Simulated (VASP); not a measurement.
OSZICAR of a VASP run on Cu:

**OSZICAR**
```
       N       E                     dE             d eps       ncg     rms          rms(c)
DAV:   1    -0.716187882995E+02   -0.71619E+02   -0.69257E-04  6196   0.893E-01    0.667E-02
DAV:   2    -0.716197859678E+02   -0.99767E-03   -0.66658E-03  5552   0.287E+00    0.179E-01
DAV:   3    -0.716185397979E+02    0.12462E-02   -0.30369E-03  5524   0.196E+00    0.108E-02
DAV:   4    -0.716185433506E+02   -0.35527E-05   -0.39892E-05  7784   0.110E-01    0.390E-03
DAV:   5    -0.716185438397E+02   -0.48903E-06   -0.88821E-06  4832   0.375E-02
   1 F= -.71618544E+02 E0= -.71618397E+02  d E =-.441684E-03
```

Task: Which electronic solver shows in the log?

Result: It is blocked Davidson (ALGO = Normal, or the opening steps of other solvers). The INCAR had ALGO = Normal.

Task: Can the final energy be trusted as converged?

Result: The calculation finished and met its thresholds. It stopped with EDIFF = 1E-6, NELM = 100 (PBE GGA, plane waves, VASP's PBE PAW potentials (set 64)). This is a static run, so only the electronic energy is converged: the atoms are not fully relaxed, with a largest force of 0.065 eV/Å.

The cell is a thin slab with vacuum, built from Cu (fcc): (211) face.
